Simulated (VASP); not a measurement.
These are PBEsol GGA, VASP's PBE PAW potentials (set 64) (plane waves; VASP) values and carry that method's errors.

The input files of a VASP run:

File POSCAR:
```
BN
2.5056750
  0.4999998885  -0.8660253661   0.0000000000
  0.4999998885   0.8660253661   0.0000000000
  0.0000000000   0.0000000000   2.7403784356
B N
2 2
Cart
  0.4999998885   0.2886756994   0.6850946089
  0.4999998885  -0.2886756994   2.0552838267
  0.4999998885  -0.2886756994   0.6850946089
  0.4999998885   0.2886756994   2.0552838267
```

**INCAR**
```
SYSTEM = BN
PREC = Accurate; ENCUT = 520; LREAL = .FALSE.
LASPH = .TRUE.
EDIFF = 1E-8; NELM = 100; ALGO = Normal
ISMEAR = 0; SIGMA = 0.01
GGA = PS
IBRION = 8; NSW = 1
LWAVE = .FALSE.; LCHARG = .FALSE.
LEPSILON = .TRUE.
```

### KPOINTS
```
kpoints
0
gamma
  12 12 4
0 0 0
```

POTCAR, in this order: B N (PBE.64 set). Program: vasp_std.

Output

File OUTCAR:
```


 HEAD OF MICROSCOPIC STATIC DIELECTRIC TENSOR (INDEPENDENT PARTICLE, excluding Hartree and local field effects)
 ------------------------------------------------------
           4.817015     0.000000     0.000000
           0.000000     4.817017    -0.000000
           0.000000     0.000000     2.948917
 ------------------------------------------------------

 MACROSCOPIC STATIC DIELECTRIC TENSOR (including local field effects in DFT)
 ------------------------------------------------------
           4.702507     0.000000     0.000000
           0.000000     4.702509     0.000000
           0.000000     0.000000     2.594005
 ------------------------------------------------------

 PIEZOELECTRIC TENSOR (including local field effects)  for field in x, y, z        (e  Angst)
          XX          YY          ZZ          XY          YZ          ZX
  --------------------------------------------------------------------------------
  x     0.00000     0.00000     0.00000     0.00000     0.00000     0.00000
  y     0.00000     0.00000     0.00000     0.00000     0.00000     0.00000
  z     0.00000     0.00000     0.00000     0.00000     0.00000     0.00000

 PIEZOELECTRIC TENSOR (including local field effects)  for field in x, y, z        (C/m^2)
          XX          YY          ZZ          XY          YZ          ZX
  --------------------------------------------------------------------------------
  x     0.00000     0.00000     0.00000     0.00000     0.00000     0.00000
  y     0.00000     0.00000     0.00000     0.00000     0.00000     0.00000
  z     0.00000     0.00000     0.00000     0.00000     0.00000     0.00000

 BORN EFFECTIVE CHARGES (including local field effects) (in |e|, cummulative output)
 ---------------------------------------------------------------------------------
 ion    1
    1     2.70879     0.00000     0.00000
    2     0.00000     2.70879     0.00000
    3     0.00000    -0.00000     0.68606
 ion    2
    1     2.70879     0.00000     0.00000
    2     0.00000     2.70879     0.00000
    3     0.00000    -0.00000     0.68606
 ion    3
    1    -2.70879     0.00000     0.00000
    2     0.00000    -2.70879     0.00000
    3     0.00000    -0.00000    -0.68606
 ion    4
    1    -2.70879     0.00000     0.00000
    2     0.00000    -2.70879     0.00000
    3     0.00000     0.00000    -0.68606

   1 f  =   40.709588 THz   255.785882 2PiTHz 1357.925674 cm-1   168.361250 meV

   2 f  =   40.709580 THz   255.785836 2PiTHz 1357.925430 cm-1   168.361220 meV

   3 f  =   40.708738 THz   255.780543 2PiTHz 1357.897328 cm-1   168.357736 meV

   4 f  =   40.708730 THz   255.780497 2PiTHz 1357.897084 cm-1   168.357706 meV

   5 f  =   23.802163 THz   149.553401 2PiTHz  793.954698 cm-1    98.437792 meV

   6 f  =   22.501440 THz   141.380720 2PiTHz  750.567260 cm-1    93.058438 meV

   7 f  =    2.304047 THz    14.476754 2PiTHz   76.854733 cm-1     9.528768 meV

   8 f  =    1.060291 THz     6.662006 2PiTHz   35.367507 cm-1     4.385010 meV

   9 f  =    1.060291 THz     6.662005 2PiTHz   35.367501 cm-1     4.385009 meV

  10 f/i=    0.000768 THz     0.004828 2PiTHz    0.025634 cm-1     0.003178 meV

  11 f/i=    0.000768 THz     0.004828 2PiTHz    0.025634 cm-1     0.003178 meV

  12 f/i=    0.002326 THz     0.014612 2PiTHz    0.077572 cm-1     0.009618 meV

 MACROSCOPIC STATIC DIELECTRIC TENSOR IONIC CONTRIBUTION
 ------------------------------------------------------
           1.719407    -0.000000    -0.000000
          -0.000000     1.719408     0.000000
          -0.000000     0.000000     0.361006
 ------------------------------------------------------

 ELASTIC MODULI CONTR FROM IONIC RELAXATION (kBar)
 Direction    XX          YY          ZZ          XY          YZ          ZX
 --------------------------------------------------------------------------------
 XX        -428.7185    428.7187     -0.0000      0.0000     -0.0000      0.0000
 YY         428.7187   -428.7188      0.0000     -0.0000      0.0000      0.0000
 ZZ          -0.0000      0.0000     -0.0000      0.0000     -0.0000      0.0000
 XY           0.0000     -0.0000      0.0000   -428.7187     -0.0000      0.0000
 YZ          -0.0000      0.0000     -0.0000     -0.0000     -0.0000      0.0000
 ZX           0.0000      0.0000      0.0000      0.0000      0.0000      0.0000
 --------------------------------------------------------------------------------

 PIEZOELECTRIC TENSOR IONIC CONTR  for field in x, y, z        (C/m^2)
          XX          YY          ZZ          XY          YZ          ZX
  --------------------------------------------------------------------------------
  x    -0.00000     0.00000    -0.00000     0.00000    -0.00000     0.00000
  y    -0.00000     0.00000     0.00000    -0.00000     0.00000     0.00000
  z    -0.00000     0.00000    -0.00000    -0.00000    -0.00000     0.00000
```
(Selected blocks of OUTCAR.)

**OUTCAR**
```
 val. band max:        1.9180403266   @ k =   0.3333   0.3333   0.5000

 cond. band min:       6.1370381562   @ k =   0.5000   0.0000   0.0000


 Fermi energy:         1.9826865841

 k-point     1 :       0.0000    0.0000    0.0000
  band No.  band energies     occupation
      1     -15.7991      2.00000
      2     -15.5646      2.00000
      3      -4.2217      2.00000
      4      -2.3722      2.00000
      5       0.6092      2.00000
      6       0.6093      2.00000
      7       0.6360      2.00000
      8       0.6361      2.00000
      9       6.7866      0.00000
     10      11.6900      0.00000
     11      13.4191      0.00000
     12      13.4202      0.00000

 k-point     2 :       0.0833   -0.0000    0.0000
  band No.  band energies     occupation
      1     -15.6632      2.00000
      2     -15.4324      2.00000
      3      -4.0350      2.00000
      4      -2.2025      2.00000
      5       0.0507      2.00000
      6       0.0716      2.00000
      7       0.3473      2.00000
      8       0.3774      2.00000
      9       7.0330      0.00000
     10      11.6424      0.00000
     11      13.2337      0.00000
     12      13.4151      0.00000

 k-point     3 :       0.1667    0.0000    0.0000
  band No.  band energies     occupation
      1     -15.2625      2.00000
      2     -15.0434      2.00000
      3      -3.4815      2.00000
      4      -1.7034      2.00000
      5      -1.3664      2.00000
      6      -1.3410      2.00000
      7      -0.2887      2.00000
      8      -0.2524      2.00000
      9       7.6857      0.00000
     10      11.3677      0.00000
     11      12.8248      0.00000
     12      13.0181      0.00000

 k-point     4 :       0.2500    0.0000    0.0000
  band No.  band energies     occupation
      1     -14.6235      2.00000
      2     -14.4246      2.00000
      3      -3.1670      2.00000
      4      -3.1243      2.00000
      5      -2.5861      2.00000
      6      -1.0240      2.00000
...
```

Without a dispersion term in the relaxation, distances and binding between the weakly bound layers, chains or molecules are unreliable, and so is what depends on them.

The compound is BN in the hex structure. It was relaxed first.
